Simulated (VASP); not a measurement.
Calculation: PBEsol GGA, VASP's PBE PAW potentials (set 64) (plane waves; VASP).

VASP ran on this input.

### INCAR
```
PREC = Accurate
LMAXMIX = 6
NSW = 50
SIGMA = 0.01   ! width (eV)
LREAL = F   ! projection in real space or not
ENCUT = 400   ! plane-wave cut-off (eV)
ISIF = 3
LWAVE = F
EDIFF = 1E-6
LASPH = T
IBRION = 2
ALGO = Normal   ! blocked Davidson
NELM = 100   ! most electronic steps
SYSTEM = HgO
GGA = PS   ! PBEsol
LCHARG = F
ISMEAR = 0   ! Gaussian
EDIFFG = -0.01   ! ionic stop
```

File KPOINTS:
```
Automatic mesh
0
Gamma
7 7 3
```

**POSCAR**
```
HgO
1
    3.6186050000     0.0000000000     0.0000000000
   -1.8093020000     3.1338040000     0.0000000000
    0.0000000000     0.0000000000     8.8442050000
Hg O
3 3
Direct
  0.2402700000   0.2402700000   0.5000000000
  0.7597300000   0.0000000000   0.8333330000
  0.0000000000   0.7597300000   0.1666670000
  0.5406100000   0.5406100000   0.0000000000
  0.4593900000   0.0000000000   0.3333330000
  0.0000000000   0.4593900000   0.6666670000
```

POTCAR, in this order: Hg O (PBE.64 set). Program: vasp_std.

The run wrote:

File OUTCAR:
```
 ion  position               nearest neighbor table
   1  0.240  0.240  0.500-   5 2.06   6 2.06   5 2.86   6 2.86   6 2.91   5 2.91   3 3.31   2 3.31
                             3 3.82   2 3.82   2 3.82   3 3.82
   2  0.760  0.000  0.833-   6 2.06   4 2.06   6 2.86   4 2.86   6 2.91   4 2.91   1 3.31   3 3.31
                             1 3.82   1 3.82   3 3.82   3 3.82
   3  0.000  0.760  0.167-   5 2.06   4 2.06   5 2.86   4 2.86   5 2.91   4 2.91   1 3.31   2 3.31
                             1 3.82   1 3.82   2 3.82   2 3.82
   4  0.541  0.541  0.000-   2 2.06   3 2.06   2 2.86   3 2.86   3 2.91   2 2.91
   5  0.459  0.000  0.333-   3 2.06   1 2.06   3 2.86   1 2.86   3 2.91   1 2.91
   6  0.000  0.459  0.667-   2 2.06   1 2.06   2 2.86   1 2.86   2 2.91   1 2.91
  LATTYP: Found a hexagonal cell.
 ALAT       =     3.6186050000
 C/A-ratio  =     2.4440924058
 Subroutine PRICEL returns:
 Original cell was already a primitive cell.
 Subroutine GETGRP returns: Found  6 space group operations
The static configuration has the point symmetry C_2 .
 The point group associated with its full space group is D_3 .
The dynamic configuration has the point symmetry C_2 .
 Subroutine INISYM returns: Found  6 space group operations
 Subroutine IBZKPT returns following result:
 Found     20 irreducible k-points:

 Following reciprocal coordinates:
            Coordinates               Weight
  0.000000  0.000000  0.000000      1.000000
  0.142857 -0.000000  0.000000      6.000000
  0.285714 -0.000000  0.000000      6.000000
  0.428571 -0.000000  0.000000      6.000000
  0.142857  0.142857  0.000000      6.000000
  0.285714  0.142857  0.000000     12.000000
  0.428571  0.142857  0.000000      6.000000
  0.285714  0.285714  0.000000      6.000000
  0.000000  0.000000  0.333333      2.000000
  0.142857 -0.000000  0.333333      6.000000
  0.000000  0.142857  0.333333      6.000000
  0.285714 -0.000000  0.333333      6.000000
  0.000000  0.285714  0.333333      6.000000
  0.428571 -0.000000  0.333333      6.000000
  0.000000  0.428571  0.333333      6.000000
...
```

OSZICAR:
```
...
DAV:   3    -0.193021393559E+02    0.32398E-03   -0.76092E-04  1448   0.291E-01    0.120E-01
DAV:   4    -0.193021045183E+02    0.34838E-04   -0.10564E-04  1400   0.727E-02    0.644E-02
DAV:   5    -0.193020915998E+02    0.12918E-04   -0.24782E-05  1480   0.471E-02    0.129E-02
DAV:   6    -0.193020935741E+02   -0.19743E-05   -0.75384E-06  1336   0.203E-02    0.586E-03
DAV:   7    -0.193020936925E+02   -0.11844E-06   -0.16898E-07   640   0.316E-03
   6 F= -.19302094E+02 E0= -.19302094E+02  d E =-.260015E-01
       N       E                     dE             d eps       ncg     rms          rms(c)
DAV:   1    -0.193048054581E+02   -0.27119E-02   -0.14704E+00  1280   0.714E+00    0.254E-01
DAV:   2    -0.193050574283E+02   -0.25197E-03   -0.11716E-02  1528   0.719E-01    0.142E-01
DAV:   3    -0.193047721950E+02    0.28523E-03   -0.31984E-04  1520   0.162E-01    0.691E-02
DAV:   4    -0.193046958416E+02    0.76353E-04   -0.13445E-04  1488   0.877E-02    0.265E-02
DAV:   5    -0.193046959164E+02   -0.74750E-07   -0.13737E-05  1360   0.288E-02    0.175E-02
DAV:   6    -0.193046964578E+02   -0.54144E-06   -0.83311E-07   728   0.642E-03
   7 F= -.19304696E+02 E0= -.19304696E+02  d E =-.260277E-02
       N       E                     dE             d eps       ncg     rms          rms(c)
DAV:   1    -0.193112596768E+02   -0.65638E-02   -0.13257E+01  1280   0.215E+01    0.760E-01
DAV:   2    -0.193138050322E+02   -0.25454E-02   -0.11097E-01  1528   0.222E+00    0.442E-01
DAV:   3    -0.193113128458E+02    0.24922E-02   -0.30563E-03  1560   0.511E-01    0.222E-01
DAV:   4    -0.193105071264E+02    0.80572E-03   -0.14048E-03  1472   0.282E-01    0.803E-02
DAV:   5    -0.193105094857E+02   -0.23593E-05   -0.15414E-04  1416   0.954E-02    0.531E-02
DAV:   6    -0.193105112231E+02   -0.17374E-05   -0.77919E-06  1440   0.196E-02    0.143E-02
DAV:   7    -0.193105117398E+02   -0.51668E-06   -0.17659E-06   840   0.124E-02
   8 F= -.19310512E+02 E0= -.19310512E+02  d E =-.841805E-02
       N       E                     dE             d eps       ncg     rms          rms(c)
DAV:   1    -0.193135271630E+02   -0.30159E-02   -0.53256E+01  1280   0.431E+01    0.154E+00
DAV:   2    -0.193266599394E+02   -0.13133E-01   -0.49411E-01  1512   0.476E+00    0.950E-01
DAV:   3    -0.193168887613E+02    0.97712E-02   -0.13443E-02  1512   0.109E+00    0.499E-01
DAV:   4    -0.193129413203E+02    0.39474E-02   -0.69862E-03  1456   0.623E-01    0.164E-01
DAV:   5    -0.193129415143E+02   -0.19393E-06   -0.84274E-04  1464   0.232E-01    0.106E-01
DAV:   6    -0.193129442007E+02   -0.26865E-05   -0.40006E-05  1464   0.520E-02    0.371E-02
DAV:   7    -0.193129468844E+02   -0.26837E-05   -0.62350E-06  1400   0.225E-02    0.392E-03
DAV:   8    -0.193129467565E+02    0.12792E-06   -0.80655E-07   680   0.666E-03
   9 F= -.19312947E+02 E0= -.19312947E+02  d E =-.108531E-01
       N       E                     dE             d eps       ncg     rms          rms(c)
DAV:   1    -0.193139156320E+02   -0.96875E-03   -0.52444E+00  1280   0.135E+01    0.501E-01
DAV:   2    -0.193147382137E+02   -0.82258E-03   -0.40844E-02  1528   0.135E+00    0.260E-01
DAV:   3    -0.193137341346E+02    0.10041E-02   -0.10659E-03  1456   0.289E-01    0.122E-01
DAV:   4    -0.193135038198E+02    0.23031E-03   -0.38208E-04  1528   0.148E-01    0.475E-02
DAV:   5    -0.193135026748E+02    0.11449E-05   -0.36294E-05  1344   0.475E-02    0.298E-02
DAV:   6    -0.193135023398E+02    0.33501E-06   -0.26413E-06  1032   0.129E-02
  10 F= -.19313502E+02 E0= -.19313502E+02  d E =-.114086E-01
       N       E                     dE             d eps       ncg     rms          rms(c)
DAV:   1    -0.193202292772E+02   -0.67266E-02   -0.67923E-01  1280   0.523E+00    0.585E-01
DAV:   2    -0.193153587513E+02    0.48705E-02   -0.19842E-02  1400   0.107E+00    0.220E-01
DAV:   3    -0.193149073824E+02    0.45137E-03   -0.92637E-04  1424   0.326E-01    0.202E-01
DAV:   4    -0.193148108849E+02    0.96498E-04   -0.16149E-04  1424   0.912E-02    0.787E-02
DAV:   5    -0.193147970387E+02    0.13846E-04   -0.26338E-05  1488   0.529E-02    0.930E-03
DAV:   6    -0.193147981515E+02   -0.11128E-05   -0.67744E-06  1344   0.194E-02    0.468E-03
DAV:   7    -0.193147982226E+02   -0.71090E-07   -0.33360E-07   648   0.456E-03
  11 F= -.19314798E+02 E0= -.19314798E+02  d E =-.129588E-02
       N       E                     dE             d eps       ncg     rms          rms(c)
DAV:   1    -0.193185599135E+02   -0.37618E-02   -0.41479E-01  1280   0.409E+00    0.458E-01
DAV:   2    -0.193155806892E+02    0.29792E-02   -0.12108E-02  1408   0.835E-01    0.172E-01
DAV:   3    -0.193153036475E+02    0.27704E-03   -0.56639E-04  1424   0.255E-01    0.158E-01
DAV:   4    -0.193152452496E+02    0.58398E-04   -0.99333E-05  1424   0.717E-02    0.615E-02
DAV:   5    -0.193152375976E+02    0.76520E-05   -0.16117E-05  1512   0.413E-02    0.731E-03
DAV:   6    -0.193152383465E+02   -0.74890E-06   -0.40994E-06  1240   0.152E-02
  12 F= -.19315238E+02 E0= -.19315238E+02  d E =-.173601E-02
       N       E                     dE             d eps       ncg     rms          rms(c)
DAV:   1    -0.193158528254E+02   -0.61523E-03   -0.72090E-02  1280   0.171E+00    0.192E-01
DAV:   2    -0.193153355791E+02    0.51725E-03   -0.20980E-03  1408   0.349E-01    0.717E-02
DAV:   3    -0.193152866488E+02    0.48930E-04   -0.98391E-05  1424   0.106E-01    0.661E-02
DAV:   4    -0.193152774994E+02    0.91493E-05   -0.17329E-05  1424   0.299E-02    0.257E-02
DAV:   5    -0.193152769150E+02    0.58439E-06   -0.25992E-06  1024   0.173E-02
  13 F= -.19315277E+02 E0= -.19315277E+02  d E =-.177458E-02
       N       E                     dE             d eps       ncg     rms          rms(c)
DAV:   1    -0.193152864042E+02   -0.89048E-05   -0.12052E-03  1280   0.221E-01    0.240E-02
DAV:   2    -0.193152782470E+02    0.81573E-05   -0.34707E-05  1424   0.459E-02    0.102E-02
DAV:   3    -0.193152776161E+02    0.63091E-06   -0.14331E-06   656   0.130E-02
  14 F= -.19315278E+02 E0= -.19315278E+02  d E =-.177528E-02
       N       E                     dE             d eps       ncg     rms          rms(c)
DAV:   1    -0.193153378595E+02   -0.59613E-04   -0.78517E-03  1280   0.478E-01    0.244E-02
DAV:   2    -0.193153306897E+02    0.71699E-05   -0.32231E-05  1560   0.434E-02    0.125E-02
DAV:   3    -0.193153272413E+02    0.34483E-05   -0.31359E-06  1024   0.152E-02    0.546E-03
DAV:   4    -0.193153270126E+02    0.22879E-06   -0.87783E-07   688   0.741E-03
  15 F= -.19315327E+02 E0= -.19315327E+02  d E =-.493965E-04
       N       E                     dE             d eps       ncg     rms          rms(c)
DAV:   1    -0.193155382166E+02   -0.21098E-03   -0.70786E-02  1280   0.144E+00    0.689E-02
DAV:   2    -0.193154777129E+02    0.60504E-04   -0.29011E-04  1544   0.130E-01    0.364E-02
DAV:   3    -0.193154494919E+02    0.28221E-04   -0.27837E-05  1360   0.442E-02    0.168E-02
DAV:   4    -0.193154468702E+02    0.26216E-05   -0.64160E-06  1520   0.192E-02    0.718E-03
DAV:   5    -0.193154467858E+02    0.84421E-07   -0.44109E-07   656   0.531E-03
  16 F= -.19315447E+02 E0= -.19315447E+02  d E =-.169170E-03
       N       E                     dE             d eps       ncg     rms          rms(c)
DAV:   1    -0.193159258120E+02   -0.47894E-03   -0.28307E-01  1280   0.287E+00    0.138E-01
DAV:   2    -0.193156837856E+02    0.24203E-03   -0.11653E-03  1544   0.261E-01    0.729E-02
DAV:   3    -0.193155715923E+02    0.11219E-03   -0.11134E-04  1352   0.889E-02    0.332E-02
DAV:   4    -0.193155605566E+02    0.11036E-04   -0.25578E-05  1560   0.384E-02    0.142E-02
DAV:   5    -0.193155599912E+02    0.56544E-06   -0.17723E-06   704   0.107E-02
  17 F= -.19315560E+02 E0= -.19315560E+02  d E =-.282375E-03
```

### OUTCAR
```
------------------------ aborting loop because EDIFF is reached ----------------------------------------
  FORCE on cell =-STRESS in cart. coord.  units (eV):
  Direction    XX          YY          ZZ          XY          YZ          ZX
  --------------------------------------------------------------------------------------
  Total        0.0013743      0.0013743      0.0121207      0.0000000      0.0000000     -0.0000000
  in kB        0.0235626      0.0235626      0.2078074      0.0000000      0.0000000     -0.0000000
  external PRESSURE =       0.0849776 kB  Pullay stress =       0.0000000 kB
  volume of cell :       93.45
      direct lattice vectors                 reciprocal lattice vectors
     3.533430131 -0.000000014  0.000000000     0.283011115  0.163396492 -0.000000000
    -1.766714589  3.060040396 -0.000000000     0.000000001  0.326793072  0.000000000
     0.000000000 -0.000000000  8.642776000    -0.000000000  0.000000000  0.115703566
  FREE ENERGIE OF THE ION-ELECTRON SYSTEM (eV)
  ---------------------------------------------------
  free  energy   TOTEN  =       -19.3155599912 eV

  energy  without entropy=      -19.3155599912  energy(sigma->0) =      -19.31555999

 reached required accuracy - stopping structural energy minimisation
```
(Selected blocks of OUTCAR.)

### CONTCAR
```
HgO
   1.00000000000000
     3.5334301308540952   -0.0000000137269950    0.0000000000000000
    -1.7667145890839946    3.0600403962007876   -0.0000000000000000
     0.0000000000000001   -0.0000000000000000    8.6427759995604525
  Hg              O
     3     3
Direct
     0.2601110700682809    0.2601110700687718    0.5000000000000000
     0.7398889299302548    0.0000000000019553    0.8333330000000032
     0.0000000000014644    0.7398889299292731    0.1666669999999968
     0.5167467626717329    0.5167467626783769    0.0000000000000000
     0.4832532373084444    0.0000000000264669    0.3333330000000032
     0.0000000000198228    0.4832532372951560    0.6666669999999968
```

**OUTCAR**
```
 val. band max:        1.3523361037   @ k =   0.1429  -0.0000   0.3333

 cond. band min:       2.4341852908   @ k =   0.0000   0.0000   0.0000


 Fermi energy:         1.4685779385

 k-point     1 :       0.0000    0.0000    0.0000
  band No.  band energies     occupation
      1     -16.4415      2.00000
      2     -15.7608      2.00000
      3     -15.7607      2.00000
      4      -5.7188      2.00000
      5      -5.7188      2.00000
      6      -5.2119      2.00000
      7      -5.1296      2.00000
      8      -5.1296      2.00000
      9      -4.5818      2.00000
     10      -4.2846      2.00000
     11      -4.1213      2.00000
     12      -4.1213      2.00000
     13      -3.8811      2.00000
     14      -3.8811      2.00000
     15      -3.6766      2.00000
     16      -3.6766      2.00000
     17      -3.6668      2.00000
     18      -3.4381      2.00000
     19      -2.2340      2.00000
     20      -2.2340      2.00000
     21      -0.9377      2.00000
     22      -0.8198      2.00000
     23      -0.4172      2.00000
     24      -0.4171      2.00000
     25       0.7904      2.00000
     26       1.2009      2.00000
     27       1.2010      2.00000
     28       2.4342      0.00000
     29       4.5624      0.00000
     30       4.5624      0.00000
     31       8.4892      0.00000
     32       8.4893      0.00000

 k-point     2 :       0.1429   -0.0000    0.0000
  band No.  band energies     occupation
      1     -16.3690      2.00000
      2     -15.7514      2.00000
      3     -15.7330      2.00000
      4      -5.7574      2.00000
      5      -5.6875      2.00000
      6      -5.1699      2.00000
      7      -5.0237      2.00000
      8      -4.9153      2.00000
      9      -4.5678      2.00000
     10      -4.3047      2.00000
     11      -4.1571      2.00000
     12      -4.0281      2.00000
     13      -3.9313      2.00000
     14      -3.8896      2.00000
     15      -3.7586      2.00000
     16      -3.7012      2.00000
...
```

At this cut-off the stress carries a Pulay error, which pulls relaxed volumes low. Energy and stress use the plane-wave basis of the starting cell. Unless said otherwise, spin-orbit coupling is left out, though it shifts the bands of the heavy elements here.

The structure comes from a computed database's HgO entry (P3_121); how it stands against other phases isn't given here. This run relaxes it. Symmetry was kept, so distortions that lower it aren't found. The run is one of a series of settings (EDIFFG = -0.01, IBRION = 2, ISIF = 3, NSW = 50 against the base run), some of them coarse on purpose.
